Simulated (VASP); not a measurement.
# SiRuCl (P6_3/mmc) in VASP: single point with PBE

Aim: the single point of SiRuCl with PBE.

Program: VASP 6.6.1. These are calculated values, not measurements. Logs are shortened: lines on timing, memory, paths and dates and some standing lists are left out, and cuts for length are marked.

### Step 1. The cell of the first run

It takes space group P6_3/mmc (No. 194, hexagonal). The conventional cell has a = 4.245 Å, b = 4.245 Å, c = 7.606 Å, α = 90.00°, β = 90.00°, γ = 120.00°. Si (site symmetry -6m2) has 3 Cl at 2.45 Å as nearest neighbours. Ru (site symmetry -3m) is surrounded by 6 Si at 3.10 Å and 6 Cl at 3.10 Å. Cl (site symmetry -6m2) is surrounded by 3 Si at 2.45 Å.

The cell was built by a generator and needn't be a form met in nature.

### Step 2. Single point, PBE, collinear spin, typed start (species swapped into the SrAgSb type (P6_3/mmc, No. 194))

Contents of INCAR:

```
SYSTEM = SiRuCl
ALGO = Normal
EDIFF = 1E-6
ENCUT = 520
GGA = PE
ISIF = 2
ISMEAR = 0
ISPIN = 2
LASPH = .TRUE.
LCHARG = .FALSE.
LMAXMIX = 4
LORBIT = 11
LREAL = .FALSE.
LWAVE = .FALSE.
MAGMOM = 0 0 1 1 0 0
NBANDS = 38
NELM = 150
PREC = Accurate
SIGMA = 0.1
```

Contents of KPOINTS:

```
k-points
0
G
  6 6 2
  0 0 0
```

Contents of POSCAR:

```
SiRuCl
1.0
    4.2452186600      0.0000000000      0.0000000000
   -2.1226093300      3.6764672100      0.0000000000
    0.0000000000      0.0000000000      7.6060927200
Si Ru Cl
2 2 2
Direct
    0.3333333300      0.6666666700      0.2500000000
    0.6666666700      0.3333333300      0.7500000000
    0.0000000000      0.0000000000      0.0000000000
    0.0000000000      0.0000000000      0.5000000000
    0.3333333300      0.6666666700      0.7500000000
    0.6666666700      0.3333333300      0.2500000000
```

Potentials or basis: VASP PAW PBE potentials, release 64 (Si, Ru_pv, Cl).

Started as:

```
cat potpaw_PBE.64/Si/POTCAR potpaw_PBE.64/Ru_pv/POTCAR potpaw_PBE.64/Cl/POTCAR > POTCAR
mpirun -np 1 vasp_std > vasp.out
```

OUTCAR:

```text
SYSTEM = SiRuCl
   EDIFF = 1E-6
   ENCUT = 520
   GGA = PE
   ISIF = 2
   ISMEAR = 0
   ISPIN = 2
   LASPH = .TRUE.
   LORBIT = 11
   LREAL = .FALSE.
   NELM = 150
   PREC = Accurate

 ion  position               nearest neighbor table
   1  0.333  0.667  0.250-   6 2.45   6 2.45   6 2.45   3 3.10   4 3.10   4 3.10   3 3.10   4 3.10
                             3 3.10
   2  0.667  0.333  0.750-   5 2.45   5 2.45   5 2.45   3 3.10   4 3.10   3 3.10   4 3.10   3 3.10
                             4 3.10
   3  0.000  0.000  0.000-   1 3.10   2 3.10   2 3.10   1 3.10   2 3.10   1 3.10
   4  0.000  0.000  0.500-   1 3.10   2 3.10   2 3.10   1 3.10   2 3.10   1 3.10
   5  0.333  0.667  0.750-   2 2.45   2 2.45   2 2.45
   6  0.667  0.333  0.250-   1 2.45   1 2.45   1 2.45

  LATTYP: Found a hexagonal cell.
 ALAT       =     4.2452186600
 C/A-ratio  =     1.7916845584

  Lattice vectors:

 A1 = (   4.2452186600,   0.0000000000,   0.0000000000)
 A2 = (  -2.1226093300,   3.6764672100,   0.0000000000)
 A3 = (   0.0000000000,   0.0000000000,   7.6060927200)

Analysis of symmetry for initial positions (statically):
=====================================================================
 Subroutine PRICEL returns:
 Original cell was already a primitive cell.

 Routine SETGRP: Setting up the symmetry group for a
 hexagonal supercell.

 Subroutine GETGRP returns: Found 24 space group operations
 (whereof 12 operations were pure point group operations)
 out of a pool of 24 trial point group operations.

The static configuration has the point symmetry D_3d.
 The point group associated with its full space group is D_6h.

Analysis of symmetry for dynamics (positions and initial velocities):
=====================================================================
 Subroutine PRICEL returns:
 Original cell was already a primitive cell.

 Routine SETGRP: Setting up the symmetry group for a
 hexagonal supercell.

 Subroutine GETGRP returns: Found 24 space group operations
 (whereof 12 operations were pure point group operations)
 out of a pool of 24 trial point group operations.

The dynamic configuration has the point symmetry D_3d.
 The point group associated with its full space group is D_6h.

Analysis of structural, dynamic, and magnetic symmetry:
=====================================================================
 Subroutine PRICEL returns:
 Original cell was already a primitive cell.

[... 139 lines left out ...]
  volume of cell :      118.71
 maximum number of plane-waves:      3230
 NGX is ok and might be reduce to    32
   NGX = 15   NGY = 15   NGZ = 29

 number of electron      50.0000015 magnetization       2.7434779

 Free energy of the ion-electron system (eV)
  ---------------------------------------------------
  ext. energy  EPLUGINS =         0.00000000
  ---------------------------------------------------
  free energy    TOTEN  =       -23.87541231 eV

  energy without entropy =      -23.82952736  energy(sigma->0) =      -23.85246983

 E-fermi :   6.7339     XC(G=0): -10.4741

 val. band max:        6.7265865782   @ k =   0.3333   0.1667   0.0000
 cond. band min:       6.7468058363   @ k =   0.3333   0.0000   0.5000
 fundamental gap:      0.0202192581
 Fermi energy:         6.7339372195

 spin component 1

 k-point     1 :       0.0000    0.0000    0.0000
  band No.  band energies     occupation
      1     -35.7951      1.00000
      2     -35.7951      1.00000
      3     -35.7942      1.00000
      4     -35.7942      1.00000
      5     -35.7230      1.00000
      6     -35.7119      1.00000
[... 549 lines left out ...]
     36      12.5336      0.00000
     37      12.7513      0.00000
 Fermi energy:         6.7339372195

 spin component 2

 k-point     1 :       0.0000    0.0000    0.0000
  band No.  band energies     occupation
      1     -34.7381      1.00000
      2     -34.7381      1.00000
      3     -34.7371      1.00000
      4     -34.7371      1.00000
      5     -34.6948      1.00000
      6     -34.6827      1.00000
[... 549 lines left out ...]
     36      12.6433      0.00000
     37      12.7362      0.00000
 [bands above 37 left out]

------------------------ aborting loop because EDIFF is reached ----------------------------------------

  FORCE on cell =-STRESS in cart. coord.  units (eV):
  Direction    XX          YY          ZZ          XY          YZ          ZX
  --------------------------------------------------------------------------------------
  -------------------------------------------------------------------------------------
  Total       -1.0110437     -1.0110437    -11.9877680      0.0000000     -0.0000000      0.0000000
  in kB      -13.6454586    -13.6454587   -161.7918104      0.0000000     -0.0000000      0.0000000
  external PRESSURE =     -63.0275759 kB  Pullay stress =       0.0000000 kB

 VOLUME and BASIS-vectors are now :
 -----------------------------------------------------------------------------
  energy-cutoff  :      520.00
  volume of cell :      118.71
      direct lattice vectors                 reciprocal lattice vectors
     4.245218660  0.000000000  0.000000000     0.235559127  0.136000125  0.000000000
    -2.122609330  3.676467210  0.000000000     0.000000000  0.272000250  0.000000000
     0.000000000  0.000000000  7.606092720     0.000000000  0.000000000  0.131473548

 POSITION                                       TOTAL-FORCE (eV/Angst)
 -----------------------------------------------------------------------------------
     -0.00000      2.45098      1.90152         0.000000     -0.000000      0.000000
      2.12261      1.22549      5.70457        -0.000000      0.000000      0.000000
      0.00000      0.00000      0.00000        -0.000000     -0.000000      0.000000
      0.00000      0.00000      3.80305        -0.000000     -0.000000      0.000000
     -0.00000      2.45098      5.70457         0.000000     -0.000000      0.000000
      2.12261      1.22549      1.90152         0.000000      0.000000      0.000000
 -----------------------------------------------------------------------------------
    total drift:                               -0.000012      0.000007     -0.000000

  FREE ENERGIE OF THE ION-ELECTRON SYSTEM (eV)
  ---------------------------------------------------
  free  energy   TOTEN  =       -23.8754123117 eV

  energy  without entropy=      -23.8295273554  energy(sigma->0) =      -23.85246983

 total charge

# of ion       s       p       d       tot
------------------------------------------
    1        0.894   0.582   0.000   1.477
    2        0.894   0.582   0.000   1.477
    3        0.152   6.031   6.108  12.291
    4        0.152   6.031   6.108  12.291
    5        1.657   3.356   0.000   5.013
    6        1.657   3.356   0.000   5.013
--------------------------------------------------
tot          5.408  19.938  12.216  37.562

 magnetization (x)

# of ion       s       p       d       tot
------------------------------------------
    1        0.023  -0.054   0.000  -0.031
    2        0.023  -0.054   0.000  -0.031
    3        0.008   0.002   1.397   1.407
    4        0.008   0.002   1.397   1.407
    5       -0.001   0.030   0.000   0.029
    6       -0.001   0.030   0.000   0.029
--------------------------------------------------
tot          0.061  -0.046   2.795   2.810
```

OSZICAR:

```text
N       E                     dE             d eps       ncg     rms          rms(c)
DAV:   1     0.381578718687E+03    0.38158E+03   -0.25683E+04  2328   0.122E+03
DAV:   2    -0.116130035442E+01   -0.38274E+03   -0.36277E+03  2416   0.314E+02
DAV:   3    -0.233665660291E+02   -0.22205E+02   -0.21371E+02  2586   0.685E+01
DAV:   4    -0.237930524467E+02   -0.42649E+00   -0.42482E+00  2456   0.982E+00
DAV:   5    -0.238035823027E+02   -0.10530E-01   -0.10528E-01  2818   0.150E+00    0.232E+01
DAV:   6    -0.239044083157E+02   -0.10083E+00   -0.69575E-01  2410   0.425E+00    0.131E+01
DAV:   7    -0.249605768287E+02   -0.10562E+01   -0.32720E+00  2296   0.893E+00    0.111E+01
DAV:   8    -0.238512782649E+02    0.11093E+01   -0.19419E+00  2254   0.765E+00    0.169E+00
DAV:   9    -0.238735508111E+02   -0.22273E-01   -0.89240E-02  2326   0.131E+00    0.507E-01
DAV:  10    -0.238751819787E+02   -0.16312E-02   -0.42547E-03  2536   0.300E-01    0.201E-01
DAV:  11    -0.238753449721E+02   -0.16299E-03   -0.45584E-04  2380   0.991E-02    0.842E-02
DAV:  12    -0.238754021294E+02   -0.57157E-04   -0.71388E-05  2522   0.430E-02    0.422E-02
DAV:  13    -0.238754108273E+02   -0.86979E-05   -0.21400E-05  2440   0.213E-02    0.219E-02
DAV:  14    -0.238754121447E+02   -0.13174E-05   -0.87489E-06  2354   0.116E-02    0.878E-03
DAV:  15    -0.238754123117E+02   -0.16701E-06   -0.89543E-07  1414   0.499E-03
   1 F= -.23875412E+02 E0= -.23852470E+02  d E =-.458850E-01  mag=     2.7422
```

stdout:

```text
POSCAR found type information on POSCAR SiRuCl
 POSCAR found :  3 types and       6 ions
 scaLAPACK will be used
 LDA part: xc-table for (Slater+PW92), standard interpolation
 POSCAR, INCAR and KPOINTS ok, starting setup
 FFT: planning ... GRIDC
 FFT: planning ... GRID_SOFT
 FFT: planning ... GRID
 WAVECAR not read
 entering main loop
```

Run time: 2.6 min. Hardware: 1 thread of AMD EPYC 7R43 (Zen 3), shared host; peak memory 0.29 GiB.

What came out:

- Free energy: -23.8754 eV
- Pressure: -6.3 GPa
- Band gap on the k mesh: none (metal or under the smearing width)
- Net moment: 2.74 μB per cell
- Site moments: Si -0.03; Ru +1.41; Cl +0.03 μB
- Valence electrons inside the program's atomic spheres: Si 1.48; Ru 12.29; Cl 5.01

Stress tensor (GPa, compression positive):
```
 -1.36   0.00   0.00
  0.00  -1.36   0.00
  0.00   0.00 -16.18
```

Caveat: the k mesh is coarse (spacing up to 0.41 Å⁻¹), so the values aren't converged.
